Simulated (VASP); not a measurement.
# Mn2VO4 (Fd-3m) in VASP: single point with r2SCAN

Aim: the single point of Mn2VO4 with r2SCAN.

All numbers are computed with VASP 6.6.1; they aren't measurements. Logs are shortened: lines on timing, memory, paths and dates and some standing lists are left out, and cuts for length are marked.

### 1 The cell of the first run

Symmetry: Fd-3m, No. 227, cubic system. The conventional cell has a = 8.351 Å, b = 8.351 Å, c = 8.351 Å, α = 90.00°, β = 90.00°, γ = 90.00°. V (site symmetry -43m) has 4 O at 2.02 Å within 2.7 Å. Within 2.6 Å of Mn (site symmetry -3m) lie 6 O at 1.97 Å. Within 2.7 Å of O (site symmetry 3m) lie 3 Mn at 1.97 Å and 1 V at 2.02 Å and 3 O at 2.60 Å.

### 2 Single point, r2SCAN

Input file POSCAR:

```
Mn2VO4
1.0
    0.0000000000      4.1753214300      4.1753214300
    4.1753214300      0.0000000000      4.1753214300
    4.1753214300      4.1753214300      0.0000000000
V Mn O
2 4 8
Direct
    0.0000000000      0.0000000000      0.0000000000
    0.2500000000      0.2500000000      0.2500000000
    0.6250000000      0.6250000000      0.6250000000
    0.1250000000      0.6250000000      0.6250000000
    0.6250000000      0.6250000000      0.1250000000
    0.6250000000      0.1250000000      0.6250000000
    0.3899000000      0.3899000000      0.3899000000
    0.4197000000      0.8601000000      0.8601000000
    0.3899000000      0.3899000000      0.8303000000
    0.8601000000      0.4197000000      0.8601000000
    0.8303000000      0.3899000000      0.3899000000
    0.8601000000      0.8601000000      0.8601000000
    0.3899000000      0.8303000000      0.3899000000
    0.8601000000      0.8601000000      0.4197000000
```

Input file INCAR.step1:

```
PREC = Accurate ; ENCUT = 520
ISMEAR = 0 ; SIGMA = 0.0313
LREAL = F ; LASPH = T
NELM = 100 ; NBANDS = 76
GGA = PE ; ALGO = Normal
EDIFF = 1E-4 ; LWAVE = T
LCHARG = F
```

Input file INCAR.step2:

```
PREC = Accurate ; ENCUT = 520
EDIFF = 1E-7 ; ISMEAR = 0
SIGMA = 0.0313 ; LREAL = F
LASPH = T ; NELM = 100
ALGO = Normal ; ISIF = 2
LWAVE = F ; LCHARG = F
METAGGA = R2SCAN ; LMIXTAU = T
NBANDS = 76 ; ISTART = 1
```

Input file KPOINTS:

```
regular mesh
0
Gamma
  7 7 7
```

Potentials or basis: VASP PAW PBE potentials, release 64 (V_sv, Mn_pv, O).

The run is started by

```
$ cat potpaw_PBE.64/V_sv/POTCAR potpaw_PBE.64/Mn_pv/POTCAR potpaw_PBE.64/O/POTCAR > POTCAR
$ cp INCAR.step1 INCAR
$ mpirun -np 1 vasp_std > vasp.out
$ cp INCAR.step2 INCAR
$ mpirun -np 1 vasp_std > vasp.out
```

OUTCAR:

```text
PREC = Accurate
   ENCUT = 520
   EDIFF = 1E-7
   ISMEAR = 0
   LREAL = F
   LASPH = T
   NELM = 100
   ISIF = 2
   METAGGA = R2SCAN
   ISTART = 1

 ion  position               nearest neighbor table
   1  0.000  0.000  0.000-  12 2.02  10 2.02   8 2.02  14 2.02
   2  0.250  0.250  0.250-   7 2.02   9 2.02  11 2.02  13 2.02
   3  0.625  0.625  0.625-   8 1.97   9 1.97  10 1.97  11 1.97  13 1.97  14 1.97   4 2.95   5 2.95
                             6 2.95   5 2.95   6 2.95   4 2.95
   4  0.125  0.625  0.625-   9 1.97  10 1.97  13 1.97  14 1.97   7 1.97  12 1.97   3 2.95   5 2.95
                             6 2.95   3 2.95   5 2.95   6 2.95
   5  0.625  0.625  0.125-   8 1.97  10 1.97  11 1.97  13 1.97  12 1.97   7 1.97   3 2.95   3 2.95
                             4 2.95   6 2.95   6 2.95   4 2.95
   6  0.625  0.125  0.625-   8 1.97   9 1.97  11 1.97  14 1.97  12 1.97   7 1.97   3 2.95   5 2.95
                             3 2.95   4 2.95   5 2.95   4 2.95
   7  0.390  0.390  0.390-   4 1.97   5 1.97   6 1.97   2 2.02
   8  0.420  0.860  0.860-   5 1.97   6 1.97   3 1.97   1 2.02
   9  0.390  0.390  0.830-   4 1.97   6 1.97   3 1.97   2 2.02
  10  0.860  0.420  0.860-   4 1.97   5 1.97   3 1.97   1 2.02
  11  0.830  0.390  0.390-   5 1.97   6 1.97   3 1.97   2 2.02
  12  0.860  0.860  0.860-   4 1.97   5 1.97   6 1.97   1 2.02
  13  0.390  0.830  0.390-   4 1.97   5 1.97   3 1.97   2 2.02
  14  0.860  0.860  0.420-   4 1.97   6 1.97   3 1.97   1 2.02

  LATTYP: Found a face centered cubic cell.
 ALAT       =     8.3506428600

  Lattice vectors:

 A1 = (   0.0000000000,   4.1753214300,   4.1753214300)
 A2 = (   4.1753214300,   0.0000000000,   4.1753214300)
 A3 = (   4.1753214300,   4.1753214300,   0.0000000000)

Analysis of symmetry for initial positions (statically):
=====================================================================
 Subroutine PRICEL returns:
 Original cell was already a primitive cell.

 Routine SETGRP: Setting up the symmetry group for a
 face centered cubic supercell.

 Subroutine GETGRP returns: Found 48 space group operations
 (whereof 24 operations were pure point group operations)
 out of a pool of 48 trial point group operations.

The static configuration has the point symmetry T_d .
 The point group associated with its full space group is O_h .

Analysis of symmetry for dynamics (positions and initial velocities):
=====================================================================
 Subroutine PRICEL returns:
 Original cell was already a primitive cell.

 Routine SETGRP: Setting up the symmetry group for a
 face centered cubic supercell.

 Subroutine GETGRP returns: Found 48 space group operations
 (whereof 24 operations were pure point group operations)
 out of a pool of 48 trial point group operations.

The dynamic configuration has the point symmetry T_d .
 The point group associated with its full space group is O_h .

 Subroutine INISYM returns: Found 48 space group operations
 (whereof 24 operations are pure point group operations),
 and found     1 'primitive' translations

----------------------------------------------------------------------------------------

                                     Primitive cell

  volume of cell :     145.5793

  direct lattice vectors                    reciprocal lattice vectors
     0.000000000  4.175321430  4.175321430    -0.119751259  0.119751259  0.119751259
     4.175321430  0.000000000  4.175321430     0.119751259 -0.119751259  0.119751259
     4.175321430  4.175321430  0.000000000     0.119751259  0.119751259 -0.119751259

  length of vectors
     5.904796194  5.904796194  5.904796194     0.207415266  0.207415266  0.207415266

  position of ions in fractional coordinates (direct lattice)
     0.000000000  0.000000000  0.000000000
     0.250000000  0.250000000  0.250000000
     0.625000000  0.625000000  0.625000000
     0.125000000  0.625000000  0.625000000
     0.625000000  0.625000000  0.125000000
     0.625000000  0.125000000  0.625000000
[... 30 lines left out ...]
Automatic generation of k-mesh.
 Grid dimensions read from file:
 generate k-points for:    7    7    7

 Generating k-lattice:

  Cartesian coordinates                     Fractional coordinates (reciprocal lattice)
    -0.017107323  0.017107323  0.017107323     0.142857143  0.000000000  0.000000000
     0.017107323 -0.017107323  0.017107323     0.000000000  0.142857143  0.000000000
     0.017107323  0.017107323 -0.017107323     0.000000000  0.000000000  0.142857143

  Length of vectors
     0.029630752  0.029630752  0.029630752

  Shift w.r.t. Gamma in fractional coordinates (k-lattice)
     0.000000000  0.000000000  0.000000000

 Subroutine IBZKPT returns following result:
 ===========================================

 Found     20 irreducible k-points:

 Following reciprocal coordinates:
            Coordinates               Weight
  0.000000  0.000000  0.000000      1.000000
  0.142857  0.000000  0.000000      8.000000
  0.285714  0.000000  0.000000      8.000000
  0.428571  0.000000  0.000000      8.000000
  0.142857  0.142857  0.000000      6.000000
  0.285714  0.142857  0.000000     24.000000
[... 12 lines left out ...]
 -0.428571  0.428571  0.142857     24.000000
 -0.285714  0.428571  0.142857     24.000000
   k-points           NKPTS =     20   k-points in BZ     NKDIM =     20   number of bands    NBANDS=     76
   number of dos      NEDOS =    301   number of ions     NIONS =     14
   total plane-waves  NPLWV = 110592
   dimension x,y,z NGX =    48 NGY =   48 NGZ =   48
   dimension x,y,z NGXF=    96 NGYF=   96 NGZF=   96
   ions per type =               2   4   8
   NGX,Y,Z   is equivalent  to a cutoff of  13.51, 13.51, 13.51 a.u.
   NGXF,Y,Z  is equivalent  to a cutoff of  27.03, 27.03, 27.03 a.u.
 SYSTEM =  unknown system
   PREC   = accura    normal or accurate (medium, high low for compatibility)
   ISTART =      1    job   : 0-new  1-cont  2-samecut
   ICHARG =      0    charge: 1-file 2-atom 10-const
   ISPIN  =      1    spin polarized calculation?
   LNONCOLLINEAR =      F non collinear calculations
   LSORBIT =      F    spin-orbit coupling
   LASPH  =      T    aspherical Exc in radial PAW
   ENCUT  =  520.0 eV  38.22 Ry    6.18 a.u.  10.98 10.98 10.98*2*pi/ulx,y,z
   NELM   =    100;   NELMIN=  2; NELMDL=  0     # of ELM steps
   EDIFF  = 0.1E-06   stopping-criterion for ELM
   LREAL  =      F    real-space projection
   EDIFFG = 0.1E-05   stopping-criterion for IOM
   NSW    =      0    number of steps for IOM
   IBRION =     -1    ionic relax: 0-MD 1-quasi-New 2-CG
   NFREE  =      0    steps in history (QN), initial steepest desc. (CG)
   ISIF   =      2    stress and relaxation
   ISYM   =      2    0-nonsym 1-usesym 2-fastsym
   POTIM  = 0.5000    time-step for ionic-motion
   TEBEG  =    0.0;   TEEND  =   0.0 temperature during run
   PSTRESS=    0.0 pullay stress
   NELECT =     126.0000    total number of electrons
   NUPDOWN=      -1.0000    fix difference up-down
   EMIN   =  10.00;   EMAX   =-10.00  energy-range for DOS
   EFERMI =   0.00;   METHOD = LEGACY
   ISMEAR =     0;   SIGMA  =   0.03  broadening in eV -4-tet -1-fermi 0-gaus
   EFERMI_NEDOS =   21; number of points for ismear=-14 and -15
   IALGO  =     38    algorithm
   IMIX   =      4    mixing-type and parameters
     AMIX     =   0.40;   BMIX     =  1.00
     AMIX_MAG =   1.60;   BMIX_MAG =  1.00
  volume/ion in A,a.u.               =      10.40        70.17
  Fermi-wavevector in a.u.,A,eV,Ry     =   1.560145  2.948247 33.117314  2.434054
  Thomas-Fermi vector in A             =   2.663400
   LORBIT       =      0    0 simple, 1 ext, 2 COOP (PROOUT), +10 PAW based schemes
   METAGGA = R2SCAN    functional components
   LHFCALC =     F    Hartree Fock is set to
   AEXX    =    0.0000 exact exchange contribution
   IVDW    =     0    specifies the selected vdW correction
   LEPSILON=     F    determine dielectric tensor
   LRPA    =     F    only Hartree local field effects (RPA)
 non-spin polarized calculation
 Gauss-broadening in eV      SIGMA  =   0.03
  energy-cutoff  :      520.00
  volume of cell :      145.58
 maximum number of plane-waves:      3944
 NGX is ok and might be reduce to    48
   NGX = 21   NGY = 21   NGZ = 21

 number of electron     126.0000006 magnetization

 Free energy of the ion-electron system (eV)
  ---------------------------------------------------
  ext. energy  EPLUGINS =         0.00000000
  ---------------------------------------------------
  free energy    TOTEN  =      -154.89644695 eV

  energy without entropy =     -154.87380249  energy(sigma->0) =     -154.88512472

 E-fermi :   7.2998     XC(G=0): -12.5505

 val. band max:        7.2994354138   @ k =   0.0000   0.0000   0.0000
 cond. band min:       7.3003440496   @ k =   0.4286   0.2857   0.0000
 fundamental gap:      0.0009086358
 Fermi energy:         7.2997638093

 k-point     1 :       0.0000    0.0000    0.0000
  band No.  band energies     occupation
      1     -60.7188      2.00000
      2     -60.7170      2.00000
      3     -42.6934      2.00000
      4     -42.6418      2.00000
      5     -42.6418      2.00000
      6     -42.6417      2.00000
[... 1549 lines left out ...]
     74       8.6174      0.00000
     75       9.7029      0.00000
 [bands above 75 left out]

------------------------ aborting loop because EDIFF is reached ----------------------------------------

  FORCE on cell =-STRESS in cart. coord.  units (eV):
  Direction    XX          YY          ZZ          XY          YZ          ZX
  --------------------------------------------------------------------------------------
  -------------------------------------------------------------------------------------
  Total      -13.0052657    -13.0052657    -13.0052657      0.0000000      0.0000000     -0.0000000
  in kB     -143.1298028   -143.1298028   -143.1298028      0.0000000      0.0000000     -0.0000000
  external PRESSURE =    -143.1298028 kB  Pullay stress =       0.0000000 kB

 VOLUME and BASIS-vectors are now :
 -----------------------------------------------------------------------------
  energy-cutoff  :      520.00
  volume of cell :      145.58
      direct lattice vectors                 reciprocal lattice vectors
     0.000000000  4.175321430  4.175321430    -0.119751259  0.119751259  0.119751259
     4.175321430  0.000000000  4.175321430     0.119751259 -0.119751259  0.119751259
     4.175321430  4.175321430  0.000000000     0.119751259  0.119751259 -0.119751259

 POSITION                                       TOTAL-FORCE (eV/Angst)
 -----------------------------------------------------------------------------------
      0.00000      0.00000      0.00000         0.000000      0.000000      0.000000
      2.08766      2.08766      2.08766         0.000000      0.000000      0.000000
      5.21915      5.21915      5.21915         0.000000      0.000000      0.000000
      5.21915      3.13149      3.13149         0.000000      0.000000      0.000000
      3.13149      3.13149      5.21915         0.000000      0.000000      0.000000
      3.13149      5.21915      3.13149         0.000000      0.000000      0.000000
      3.25592      3.25592      3.25592        -1.467016     -1.467016     -1.467016
      7.18239      5.34358      5.34358         1.467016     -1.467016     -1.467016
      5.09473      5.09473      3.25592         1.467016      1.467016     -1.467016
      5.34358      7.18239      5.34358        -1.467016      1.467016     -1.467016
      3.25592      5.09473      5.09473        -1.467016      1.467016      1.467016
      7.18239      7.18239      7.18239         1.467016      1.467016      1.467016
      5.09473      3.25592      5.09473         1.467016     -1.467016      1.467016
      5.34358      5.34358      7.18239        -1.467016     -1.467016      1.467016
 -----------------------------------------------------------------------------------
    total drift:                               -0.000000     -0.000000     -0.000000

  FREE ENERGIE OF THE ION-ELECTRON SYSTEM (eV)
  ---------------------------------------------------
  free  energy   TOTEN  =      -154.8964469501 eV

  energy  without entropy=     -154.8738024925  energy(sigma->0) =     -154.88512472
```

It took 77 min on 1 thread of Intel Xeon Platinum 8259CL at 2.50GHz (Skylake/Cascade Lake), shared host; peak memory 0.47 GiB.

Results:

- Free energy: -154.8964 eV
- Pressure: -14.3 GPa
- Largest force: 2.541 eV/Å
- Band gap on the k mesh: zero (bands 63 and 64 overlap by 0.06 eV)

Forces on the atoms (eV/Å):
```
V    0.000  0.000  0.000
V    0.000  0.000  0.000
Mn   0.000  0.000  0.000
Mn   0.000  0.000  0.000
Mn   0.000  0.000  0.000
Mn   0.000  0.000  0.000
O   -1.467 -1.467 -1.467
O    1.467 -1.467 -1.467
O    1.467  1.467 -1.467
O   -1.467  1.467 -1.467
O   -1.467  1.467  1.467
O    1.467  1.467  1.467
O    1.467 -1.467  1.467
O   -1.467 -1.467  1.467
```

Caveat: the cell stands under tension; the PAW data sets were made with another functional, which shifts forces and pressure a little; the run has no spin polarisation; semilocal functionals often make such compounds metallic where correlation or magnetic order opens a gap, which also shifts bond lengths.
